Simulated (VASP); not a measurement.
The system is LaSb.

```
CELL_PARAMETERS angstrom
0.00000 3.61071 3.61071
3.61071 0.00000 3.61071
3.61071 3.61071 0.00000
ATOMIC_POSITIONS crystal
La 0.00000 0.00000 0.00000
Sb 0.50000 0.50000 0.50000
```

The cell was built by a generator and needn't be a form met in nature.

```yaml
Program: VASP 6.6.1
Task: relaxation of cell and atoms
Functional: PBE
Potentials_or_basis: VASP PAW PBE potentials, release 64 (La, Sb)
Cutoff: 600 eV
k_mesh: 6 × 6 × 6
Occupations: fermi-dirac, width 0.02 eV
Spin: no spin polarisation
```

At the start: pressure -8.2 GPa; volume 47.07 Å³/atom.

Problem. Where does the relaxation end?

Solution. Over 3 steps the energy falls by 398.5 meV/atom and the volume is 35.13 Å³/atom (-25.4 %); space group Fm-3m (No. 225, to 0.05 Å).

The path:
```csv
step,energy change (eV),largest force (eV/Å),pressure (GPa),volume (Å³)
1,0.0000,0.0000,-8.25,94.15
2,-0.7193,0.0000,5.05,64.85
3,-0.7969,0.0000,-0.01,70.25
```

Final structure:
```
La Sb
1.0
     0.00000    3.27502    3.27502
     3.27502    0.00000    3.27502
     3.27502    3.27502    0.00000
La Sb
1 1
Direct
  0.00000 0.00000 0.00000
  0.50000 0.50000 0.50000
```

Caveat: the volume moved by over 15 % at a fixed basis, so the end points are rough.

Run time: the PBE cell relaxation behind this (2 atoms in its input) took 3.8 min of wall time on one MPI rank of Intel Xeon Platinum 8259CL (Skylake/Cascade Lake). The command was `mpirun -np 1 vasp_std > vasp.out`. The host was shared, so the time is rough.
